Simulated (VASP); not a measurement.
OSZICAR of a VASP run on Sn (beta):

OSZICAR:
```
       N       E                     dE             d eps       ncg     rms          rms(c)
DAV:   1     0.208807301995E+03    0.20881E+03   -0.15004E+04  5888   0.243E+03
DAV:   2     0.164432559588E+02   -0.19236E+03   -0.19014E+03  5870   0.450E+02
DAV:   3    -0.106426203236E+01   -0.17508E+02   -0.17302E+02  6630   0.139E+02
DAV:   4    -0.159923827746E+01   -0.53498E+00   -0.53290E+00  6740   0.266E+01
DAV:   5    -0.161964039904E+01   -0.20402E-01   -0.20400E-01  7894   0.476E+00    0.234E+00
DAV:   6    -0.159844477764E+01    0.21196E-01   -0.42947E-02  7622   0.327E+00    0.129E+00
DAV:   7    -0.159322992800E+01    0.52148E-02   -0.24207E-02  7622   0.239E+00    0.180E-01
DAV:   8    -0.159310559680E+01    0.12433E-03   -0.22395E-03  6832   0.704E-01    0.354E-02
DAV:   9    -0.159311732929E+01   -0.11732E-04   -0.63909E-05  7418   0.858E-02    0.135E-02
DAV:  10    -0.159311700387E+01    0.32542E-06   -0.77567E-06  6942   0.394E-02
   1 F= -.15931170E+01 E0= -.15929579E+01  d E =-.159312E+01
       N       E                     dE             d eps       ncg     rms          rms(c)
DAV:   1    -0.159774349471E+01   -0.46262E-02   -0.10523E-01  6430   0.529E+00    0.357E-01
DAV:   2    -0.159427837130E+01    0.34651E-02   -0.69429E-03  7536   0.145E+00    0.169E-01
DAV:   3    -0.159331706529E+01    0.96131E-03   -0.28467E-03  7588   0.888E-01    0.291E-02
DAV:   4    -0.159327801908E+01    0.39046E-04   -0.21618E-04  6706   0.197E-01    0.880E-03
DAV:   5    -0.159327501609E+01    0.30030E-05   -0.10157E-05  7552   0.408E-02    0.384E-03
DAV:   6    -0.159327458963E+01    0.42646E-06   -0.10265E-06  3102   0.133E-02
   2 F= -.15932746E+01 E0= -.15931061E+01  d E =-.157586E-03
       N       E                     dE             d eps       ncg     rms          rms(c)
DAV:   1    -0.159328273593E+01   -0.77198E-05   -0.19278E-04  6436   0.225E-01    0.155E-02
DAV:   2    -0.159327600636E+01    0.67296E-05   -0.12865E-05  7294   0.628E-02    0.735E-03
DAV:   3    -0.159327432708E+01    0.16793E-05   -0.51765E-06  6000   0.382E-02    0.127E-03
DAV:   4    -0.159327453682E+01   -0.20974E-06   -0.40352E-07  3030   0.869E-03
   3 F= -.15932745E+01 E0= -.15931065E+01  d E =-.157533E-03
       N       E                     dE             d eps       ncg     rms          rms(c)
DAV:   1    -0.159360505831E+01   -0.33073E-03   -0.78852E-03  6876   0.104E+00    0.891E-02
DAV:   2    -0.159338370381E+01    0.22135E-03   -0.44634E-04  7214   0.372E-01    0.499E-02
DAV:   3    -0.159329532321E+01    0.88381E-04   -0.25299E-04  7512   0.255E-01    0.940E-03
DAV:   4    -0.159329652329E+01   -0.12001E-05   -0.35341E-05  6578   0.832E-02    0.401E-03
DAV:   5    -0.159329630990E+01    0.21339E-06   -0.89868E-07  3204   0.200E-02
   4 F= -.15932963E+01 E0= -.15931223E+01  d E =-.217731E-04
```

**Question.** Which electronic solver shows in the log?

**Answer.** It is blocked Davidson (ALGO = Normal, or the opening steps of other solvers). The INCAR had ALGO = Normal.

**Question.** Can the final energy be trusted as converged?

**Answer.** The run converged. It stopped with EDIFF = 1E-6, NELM = 100, NSW = 60 and EDIFFG = -0.01 after 4 ionic steps (vdW-DF-cx, plane waves, VASP's PBE PAW potentials (set 64)).

The compound is Sn in the beta structure. This run relaxes it. Symmetry was kept, so distortions that lower it aren't found.
